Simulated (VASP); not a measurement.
An input for the unnamed code (written as the equivalent of a VASP run, and not itself run):

Unnamed-code input:
```yaml
crystal:
  lattice:
    - [0.0000000, 3.4074950, 3.4074950]
    - [3.4074950, 0.0000000, 3.4074950]
    - [3.4074950, 3.4074950, 0.0000000]
  atoms:
    - { symbol: Li, position: [0.0000000, 0.0000000, 0.0000000] }
    - { symbol: Li, position: [0.2500000, 0.2500000, 0.2500000] }
    - { symbol: In, position: [0.5000000, 0.5000000, 0.5000000] }
    - { symbol: In, position: [0.7500000, 0.7500000, 0.7500000] }
kpoints:
  mp_grid: { grid: [6, 6, 6] }
hamiltonian:
  xc: pbe
  pseudopotentials: { kind: paw }
scf:
  occupations: { method: methfessel_paxton, width: 0.1 }
  max_iter: 100
output: { forces: true, stress: true, eigenvalues: true }
```

### Question
Translate this input to VASP (INCAR, KPOINTS, POSCAR, choice of POTCAR).

### Answer
One answer among several that fit: 
File KPOINTS:
```
Regular mesh
0
gamma
6 6 6
0 0 0
```

POSCAR:
```
LiIn
6.814990
  0.0000000000   0.5000000000   0.5000000000
  0.5000000000   0.0000000000   0.5000000000
  0.5000000000   0.5000000000   0.0000000000
Li In
2 2
Cartesian
  0.0000000000   0.0000000000   0.0000000000
  0.2500000000   0.2500000000   0.2500000000
  0.5000000000   0.5000000000   0.5000000000
  0.7500000000   0.7500000000   0.7500000000
```

**INCAR**
```
! general
SYSTEM =LiIn
PREC   =Accurate
ENCUT  =520
LREAL  =.FALSE.
LASPH  =.TRUE.

! electronic loop
EDIFF  =1E-6
NELM   =100
ALGO   =Normal
LMAXMIX=4

! smearing
ISMEAR =1
SIGMA  =0.1

! functional
GGA    =PE

! ions
ISIF   =2

! output
LWAVE  =.FALSE.
LCHARG =.FALSE.
```

POTCAR, in this order: Li_sv In_d (PBE.64 set). Program: vasp_std.

The two are equivalent in intent, not identical: each code has its own PAW files, so the cut-off isn't converted (ENCUT is set for VASP's; basis.ecutwfc is left out, and the unnamed code then takes the one that its files recommend); the unnamed code stops its SCF on the density residual and VASP on the energy change (EDIFF).

The structure comes from a computed database's LiIn entry (Fd-3m); how it stands against other phases isn't given here. The cell was not relaxed at this level.
